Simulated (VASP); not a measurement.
# Y4GeS3 in VASP: further runs, part 3 of 3

VASP 6.6.1.

## 6. Single point, PBE

INCAR reads:

```
SYSTEM = Y4GeS3
ALGO     = Normal         ! electronic algorithm
EDIFF    = 1E-6           ! SCF threshold, eV
ENCUT    = 410            ! plane-wave cutoff, eV
GGA      = PE             ! functional
GGA_COMPAT= .False.      
ISIF     = 2              ! what is computed and relaxed
ISMEAR   = -1             ! smearing method
ISYM     = -1           
LASPH    = .True.         ! aspherical terms in the spheres
LCHARG   = .False.        ! write CHGCAR
LREAL    = Auto         
LWAVE    = .False.        ! write WAVECAR
NBANDS   = 132            ! bands
NELM     = 120            ! most SCF steps
PREC     = Accurate       ! precision mode
SIGMA    = 0.1896         ! smearing width, eV
```

KPOINTS reads:

```
explicit points
1
Reciprocal
  0.25000000   0.25000000   0.25000000 1
```

POSCAR reads:

```
Y4GeS3
1.0
    8.5505600000      0.0456240000     -0.3655510000
    0.0456240000      8.2896210000      0.2444080000
   -0.3655510000      0.2444080000      8.5078260000
Y Ge S
12 3 9
Direct
    0.4130660576      0.4739259509      0.6070986192
    0.8834174347      0.3133474046      0.8649051490
    0.2108396939      0.1078761165      0.5250709024
    0.8777600850      0.2684431733      0.3507410022
    0.0111231554      0.6502654463      0.3588197506
    0.4945712990      0.9701208653      0.2160337708
    0.0763651255      0.8488418249      0.7829445049
    0.5495618117      0.4678050089      0.1451162240
    0.6904326552      0.8367562627      0.5943521204
    0.0030763048      0.9595475148      0.1188521553
    0.1848844751      0.4155796230      0.9865113274
    0.5254568048      1.1129469279      0.8402193613
    0.3196506850      0.8008568165      0.4132956897
    0.1760106255      0.2500078306      0.2365901637
    0.7585837511      0.5339146788      0.5191893946
    0.8255965166      0.9482346340      0.8681109019
    0.6888858758      0.1965222332      0.1112297448
    0.9300320914      0.9373756321      0.4356383238
    0.4091245519      0.7924217880      0.6849481483
    0.9582793049      0.6172864541      0.0799225572
    0.2590323538      0.1060974407      0.9559193468
    0.1412321735      0.4751911193      0.6893683593
    0.5001540454      0.2035036814      0.5457537429
    0.3263795550      0.7203984794      0.0484595267
```

Potentials or basis: VASP PAW PBE potentials, release 64 (Y_sv, Ge_d, S).

Run with:

```sh
$ cat potpaw_PBE.64/Y_sv/POTCAR potpaw_PBE.64/Ge_d/POTCAR potpaw_PBE.64/S/POTCAR > POTCAR
$ mpirun -np 1 vasp_std > vasp.out
```

OUTCAR:

```text
SYSTEM = Y4GeS3
   EDIFF = 1E-6
   ENCUT = 410
   GGA = PE
   ISIF = 2
   ISMEAR = -1
   ISYM = -1
   LASPH = .True.
   LREAL = Auto
   NELM = 120
   PREC = Accurate

 ion  position               nearest neighbor table
   1  0.413  0.474  0.607-  23 2.46  22 2.49  19 2.76  15 3.15  13 3.15  12 3.57   3 3.58   9 3.85
                            11 3.93   5 4.09   8 4.20
   2  0.883  0.313  0.865-  11 2.85  17 2.92  22 3.05  16 3.07  20 3.24  15 3.46  12 3.50  10 3.63
                             8 4.12   4 4.14   7 4.29
   3  0.211  0.108  0.525-  23 2.60  14 2.66  18 2.87  13 2.94  19 3.27   7 3.27   4 3.33  22 3.49
                             1 3.58  12 3.64   6 3.94  10 4.02
   4  0.878  0.268  0.351-  17 2.59  14 2.81  18 2.82  15 2.92   3 3.33   5 3.38   8 3.53  10 3.54
                             2 4.14   6 4.25
   5  0.011  0.650  0.359-  20 2.41  18 2.61  15 2.80  13 2.94  10 3.18  22 3.20   4 3.38   9 3.89
                             7 4.05   1 4.09  11 4.19
   6  0.495  0.970  0.216-  17 2.68  13 2.69  24 2.91  21 3.02  12 3.38  23 3.50  14 3.59   9 3.61
                             3 3.94   8 4.17  10 4.22   4 4.25   8 4.27
   7  0.076  0.849  0.783-  16 2.47  21 3.03  19 3.07  24 3.11  18 3.16  10 3.17   3 3.27  22 3.30
                            20 3.32   9 3.55  11 3.96   5 4.05   2 4.29
   8  0.550  0.468  0.145-  17 2.58  24 2.86  11 3.34   4 3.53  15 3.59  12 4.03   2 4.12   6 4.17
                             1 4.20   6 4.27
   9  0.690  0.837  0.594-  19 2.61  18 2.67  15 2.70  16 2.73  23 3.42  13 3.43   7 3.55  12 3.55
                             6 3.61   1 3.85   5 3.89
  10  0.003  0.960  0.119-  16 2.52  18 2.82  20 2.90  21 2.93  14 3.02   7 3.17   5 3.18  17 3.31
                            24 3.50   4 3.54   2 3.63   3 4.02   6 4.22  11 4.23
  11  0.185  0.416  0.987-  14 2.47  22 2.55  21 2.67  20 2.75   2 2.85  24 2.87   8 3.34   1 3.93
                             7 3.96  12 4.15   5 4.19  10 4.23
  12  0.525  0.113  0.840-  21 2.56  23 2.57  17 2.72  16 2.88  19 3.17   6 3.38   2 3.50   9 3.55
                             1 3.57   3 3.64   8 4.03  11 4.15
  13  0.320  0.801  0.413-  19 2.37   6 2.69   3 2.94   5 2.94   1 3.15   9 3.43
  14  0.176  0.250  0.237-  11 2.47   3 2.66   4 2.81  10 3.02   6 3.59
  15  0.759  0.534  0.519-   9 2.70   5 2.80   4 2.92   1 3.15   2 3.46   8 3.59
  16  0.826  0.948  0.868-   7 2.47  10 2.52   9 2.73  12 2.88   2 3.07
  17  0.689  0.197  0.111-   8 2.58   4 2.59   6 2.68  12 2.72   2 2.92  10 3.31
  18  0.930  0.937  0.436-   5 2.61   9 2.67  10 2.82   4 2.82   3 2.87   7 3.16
  19  0.409  0.792  0.685-  13 2.37   9 2.61   1 2.76   7 3.07  12 3.17   3 3.27
  20  0.958  0.617  0.080-   5 2.41  11 2.75  10 2.90   2 3.24   7 3.32
  21  0.259  0.106  0.956-  12 2.56  11 2.67  10 2.93   6 3.02   7 3.03
  22  0.141  0.475  0.689-   1 2.49  11 2.55   2 3.05   5 3.20   7 3.30   3 3.49
  23  0.500  0.204  0.546-   1 2.46  12 2.57   3 2.60   9 3.42   6 3.50
  24  0.326  0.720  0.048-   8 2.86  11 2.87   6 2.91   7 3.11  10 3.50

IMPORTANT INFORMATION: All symmetrisations will be switched off!
NOSYMM: (Re-)initialisation of all symmetry stuff for point group C_1.

----------------------------------------------------------------------------------------

                                     Primitive cell

  volume of cell :     601.3980

  direct lattice vectors                    reciprocal lattice vectors
     8.550560000  0.045624000 -0.365551000     0.117171848 -0.000793991  0.005057267
     0.045624000  8.289621000  0.244408000    -0.000793991  0.120740418 -0.003502677
    -0.365551000  0.244408000  8.507826000     0.005057267 -0.003502677  0.117856756

  length of vectors
     8.558492005  8.293348729  8.519182241     0.117283623  0.120793823  0.118017200

  position of ions in fractional coordinates (direct lattice)
     0.413066058  0.473925951  0.607098619
     0.883417435  0.313347405  0.864905149
     0.210839694  0.107876117  0.525070902
     0.877760085  0.268443173  0.350741002
     0.011123155  0.650265446  0.358819751
     0.494571299  0.970120865  0.216033771
[... 16 lines left out ...]
     0.500154045  0.203503681  0.545753743
     0.326379555  0.720398479  0.048459527

  ion indices of the primitive-cell ions
   primitive index   ion index
                 1           1
                 2           2
                 3           3
                 4           4
                 5           5
                 6           6
[... 16 lines left out ...]
                23          23
                24          24

----------------------------------------------------------------------------------------

 KPOINTS: explicit points

Read explicit list of k-points.

 Found      1 k-points:

 Following reciprocal coordinates:
            Coordinates               Weight
  0.250000  0.250000  0.250000      1.000000
   k-points           NKPTS =      1   k-points in BZ     NKDIM =      1   number of bands    NBANDS=    132
   number of dos      NEDOS =    301   number of ions     NIONS =     24
   total plane-waves  NPLWV = 188160
   dimension x,y,z NGX =    60 NGY =   56 NGZ =   56
   dimension x,y,z NGXF=   120 NGYF=  112 NGZF=  112
   ions per type =              12   3   9
   NGX,Y,Z   is equivalent  to a cutoff of  11.65, 11.23, 10.93 a.u.
   NGXF,Y,Z  is equivalent  to a cutoff of  23.31, 22.45, 21.86 a.u.
 SYSTEM =  Y4GeS3
   PREC   = accura    normal or accurate (medium, high low for compatibility)
   ISTART =      0    job   : 0-new  1-cont  2-samecut
   ICHARG =      2    charge: 1-file 2-atom 10-const
   ISPIN  =      1    spin polarized calculation?
   LNONCOLLINEAR =      F non collinear calculations
   LSORBIT =      F    spin-orbit coupling
   LASPH  =      T    aspherical Exc in radial PAW
   ENCUT  =  410.0 eV  30.13 Ry    5.49 a.u.  14.13 13.69 14.07*2*pi/ulx,y,z
   NELM   =    120;   NELMIN=  2; NELMDL= -5     # of ELM steps
   EDIFF  = 0.1E-05   stopping-criterion for ELM
   LREAL  =      T    real-space projection
   EDIFFG = 0.1E-04   stopping-criterion for IOM
   NSW    =      0    number of steps for IOM
   IBRION =     -1    ionic relax: 0-MD 1-quasi-New 2-CG
   NFREE  =      0    steps in history (QN), initial steepest desc. (CG)
   ISIF   =      2    stress and relaxation
   ISYM   =     -1    0-nonsym 1-usesym 2-fastsym
   POTIM  = 0.5000    time-step for ionic-motion
   TEBEG  =    0.0;   TEEND  =   0.0 temperature during run
   PSTRESS=    0.0 pullay stress
   NELECT =     228.0000    total number of electrons
   NUPDOWN=      -1.0000    fix difference up-down
   EMIN   =  10.00;   EMAX   =-10.00  energy-range for DOS
   EFERMI =   0.00;   METHOD = LEGACY
   ISMEAR =    -1;   SIGMA  =   0.19  broadening in eV -4-tet -1-fermi 0-gaus
   EFERMI_NEDOS =   21; number of points for ismear=-14 and -15
   IALGO  =     38    algorithm
   IMIX   =      4    mixing-type and parameters
     AMIX     =   0.40;   BMIX     =  1.00
     AMIX_MAG =   1.60;   BMIX_MAG =  1.00
  volume/ion in A,a.u.               =      25.06       169.10
  Fermi-wavevector in a.u.,A,eV,Ry     =   1.184857  2.239054 19.101016  1.403885
  Thomas-Fermi vector in A             =   2.321062
   LORBIT       =      0    0 simple, 1 ext, 2 COOP (PROOUT), +10 PAW based schemes
   GGA     = PE    functional components
   LHFCALC =     F    Hartree Fock is set to
   AEXX    =    0.0000 exact exchange contribution
   IVDW    =     0    specifies the selected vdW correction
   LEPSILON=     F    determine dielectric tensor
   LRPA    =     F    only Hartree local field effects (RPA)
 non-spin polarized calculation
  energy-cutoff  :      410.00
  volume of cell :      601.40
 maximum number of plane-waves:     11349
 NGX is ok and might be reduce to    56
   NGX = 29   NGY = 27   NGZ = 29

 number of electron     228.0000010 magnetization

 Free energy of the ion-electron system (eV)
  ---------------------------------------------------
  ext. energy  EPLUGINS =         0.00000000
  ---------------------------------------------------
  free energy    TOTEN  =      -151.76020055 eV

  energy without entropy =     -149.90143468  energy(sigma->0) =     -150.83081762

 E-fermi :   4.6975     XC(G=0):  -9.6597

 val. band max:        4.5394558860   @ k =   0.2500   0.2500   0.2500
 cond. band min:       4.6986133982   @ k =   0.2500   0.2500   0.2500
 fundamental gap:      0.1591575122
 Fermi energy:         4.6974632110

 k-point     1 :       0.2500    0.2500    0.2500
  band No.  band energies     occupation
      1     -39.1392      2.00000
      2     -38.9090      2.00000
      3     -38.8577      2.00000
      4     -38.8354      2.00000
      5     -38.4718      2.00000
      6     -38.3342      2.00000
[... 118 lines left out ...]
    125       5.8060      0.00576
    126       5.8702      0.00411
 [bands above 126 left out]

------------------------ aborting loop because EDIFF is reached ----------------------------------------

  FORCE on cell =-STRESS in cart. coord.  units (eV):
  Direction    XX          YY          ZZ          XY          YZ          ZX
  --------------------------------------------------------------------------------------
  -------------------------------------------------------------------------------------
  Total       11.5590872      8.3021627     24.7932737      2.5962877     -9.2483802     -3.4516805
  in kB       30.7944267     22.1176930     66.0514657      6.9167391    -24.6384998     -9.1955811
  external PRESSURE =      39.6545285 kB  Pullay stress =       0.0000000 kB

 VOLUME and BASIS-vectors are now :
 -----------------------------------------------------------------------------
  energy-cutoff  :      410.00
  volume of cell :      601.40
      direct lattice vectors                 reciprocal lattice vectors
     8.550560000  0.045624000 -0.365551000     0.117171848 -0.000793991  0.005057267
     0.045624000  8.289621000  0.244408000    -0.000793991  0.120740418 -0.003502677
    -0.365551000  0.244408000  8.507826000     0.005057267 -0.003502677  0.117856756

 POSITION                                       TOTAL-FORCE (eV/Angst)
 -----------------------------------------------------------------------------------
      3.33164      4.09589      5.12992         1.260622      2.284136     -0.181868
      7.25184      2.84923      7.11211        -1.669653     -0.149209     -1.008255
      1.61578      1.03220      4.41651        -0.226800     -0.618536      0.648316
      7.38937      2.35106      2.72879        -0.331541     -0.417189      0.724291
     -0.00639      5.47866      3.20764         1.253306     -1.044342      2.719592
      4.19415      8.11730      1.89429        -1.170637      0.284897     -0.766115
[... 16 lines left out ...]
      4.08638      1.84317      4.51008         1.134245     -1.756135     -1.177369
      2.80588      5.99857      0.46905         0.550148     -0.048898      0.354540
 -----------------------------------------------------------------------------------
    total drift:                                0.002316      0.002400     -0.003780

  FREE ENERGIE OF THE ION-ELECTRON SYSTEM (eV)
  ---------------------------------------------------
  free  energy   TOTEN  =      -151.7602005548 eV

  energy  without entropy=     -149.9014346846  energy(sigma->0) =     -150.83081762
```

Wall time 6.9 min (1 thread of AMD EPYC, shared host); peak memory 0.42 GiB.

What came out:

```
Free energy   : -151.7602 eV
Pressure      : 4.0 GPa
Largest force : 3.528 eV/Å
```

Forces on the atoms (eV/Å):
```
Y    1.261  2.284 -0.182
Y   -1.670 -0.149 -1.008
Y   -0.227 -0.619  0.648
Y   -0.332 -0.417  0.724
Y    1.253 -1.044  2.720
Y   -1.171  0.285 -0.766
Y    2.766 -1.914 -0.809
Y   -0.566  1.554  0.316
Y   -0.739  0.560 -0.352
Y    0.850  1.012  1.248
Y    2.233  2.589 -0.869
Y    0.573 -0.460  0.320
Ge   0.224 -1.292  0.152
Ge   0.466 -0.724  2.368
Ge  -0.351 -0.988 -0.154
S   -2.027  1.170 -0.901
S    0.569 -0.479 -0.489
S   -0.040  0.926  0.398
S   -0.586  0.945  1.049
S   -1.092 -0.426 -2.276
S   -1.190 -0.998 -0.755
S   -1.891 -0.011 -0.559
S    1.134 -1.756 -1.177
S    0.550 -0.049  0.355
```

Caveat: the atoms stand as in a frame of molecular dynamics.

## 7. Summary

| cell | cutoff (eV) | smearing | mended | pressure (GPa) | largest force (eV/Å) |
| --- | --- | --- | --- | --- | --- |
| as given, atomic positions A | 520 | fermi-dirac 0.05 eV | - | -1.3 | 1.65 |
| as given, atomic positions B | 520 | fermi-dirac 0.05 eV | - | -0.9 | 1.16 |
| as given, atomic positions C | 520 | fermi-dirac 0.05 eV | - | -1.2 | 1.07 |
| as given, atomic positions D | 410 | fermi-dirac 0.1896 eV | yes | 3.2 | 3.13 |
| as given, atomic positions E | 410 | fermi-dirac 0.1896 eV | yes | 4.0 | 3.53 |

Alike in all rows: task single point; level PBE; potentials or basis VASP PAW PBE potentials, release 64 (Y_sv, Ge_d, S); no spin polarisation; k mesh 1 × 1 × 1, shifted.

Caveats: some runs use coarse meshes; the atoms stand as in a frame of molecular dynamics.

Total energies depend on the potentials used, so only differences within one code and one set of settings carry meaning.
